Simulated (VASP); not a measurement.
A convergence study with VASP on Al3Sc (L1_2): a few settings are varied, all else stays as given below, so the limit is that of these other settings. The cell's lengths are 1 % over those of the tabulated start and one atom is moved, so it is off equilibrium.

```xyz
4
Lattice="4.1410 0.0000 0.0000 0.0000 4.1410 0.0000 0.0000 0.0000 4.1410" Properties=species:S:1:pos:R:3 pbc="T T T"
Sc     0.0000     0.0000     0.0000
Al     0.0000     2.0705     2.0705
Al     2.0705     0.0000     2.0705
Al     2.1311     2.0705     0.0000
```

Level of theory: PBE GGA, VASP's PBE PAW potentials (set 64) (plane waves; VASP 6.6.1). The last row used: ADDGRID = .TRUE., 500 eV cut-off, 8×8×8 Γ-centred mesh, first-order Methfessel-Paxton smearing of 0.10 eV, potentials Sc_sv Al.

| setting | E (eV/atom) | pressure (GPa) | largest force (eV/Å) | plane waves |
|---|---|---|---|---|
| ADDGRID = unset, ENCUT = 200, PREC = Low | -4.7996 | -5.12 | 0.343 | 480 |
| ADDGRID = unset, ENCUT = 200, PREC = Normal | -4.7992 | -5.09 | 0.339 | 480 |
| ADDGRID = .TRUE., ENCUT = 200, PREC = Normal | -4.7991 | -5.10 | 0.339 | 480 |
| ADDGRID = .TRUE., ENCUT = 200, PREC = Accurate | -4.7991 | -5.10 | 0.341 | 480 |
| ADDGRID = unset, ENCUT = 300, PREC = Low | -4.8162 | -2.20 | 0.344 | 860 |
| ADDGRID = unset, ENCUT = 300, PREC = Normal | -4.8159 | -2.17 | 0.342 | 860 |
| ADDGRID = .TRUE., ENCUT = 300, PREC = Normal | -4.8158 | -2.17 | 0.342 | 860 |
| ADDGRID = .TRUE., ENCUT = 300, PREC = Accurate | -4.8158 | -2.17 | 0.342 | 860 |
| ADDGRID = unset, ENCUT = 400, PREC = Low | -4.8189 | -2.03 | 0.344 | 1328 |
| ADDGRID = unset, ENCUT = 400, PREC = Normal | -4.8185 | -2.00 | 0.341 | 1328 |
| ADDGRID = .TRUE., ENCUT = 400, PREC = Normal | -4.8185 | -2.01 | 0.341 | 1328 |
| ADDGRID = .TRUE., ENCUT = 400, PREC = Accurate | -4.8185 | -2.00 | 0.341 | 1328 |
| ADDGRID = unset, ENCUT = 500, PREC = Low | -4.8193 | -2.01 | 0.344 | 1856 |
| ADDGRID = unset, ENCUT = 500, PREC = Normal | -4.8188 | -1.98 | 0.341 | 1856 |
| ADDGRID = .TRUE., ENCUT = 500, PREC = Normal | -4.8188 | -1.98 | 0.341 | 1856 |
| ADDGRID = .TRUE., ENCUT = 500, PREC = Accurate | -4.8188 | -1.98 | 0.341 | 1856 |

Left out are rungs that failed or repeat a setting and relaxations that didn't move; long series are thinned to 24 rows.

The compound is Al3Sc in the L1_2 structure. The cell was not relaxed at this level, it is distorted from the ideal structure.
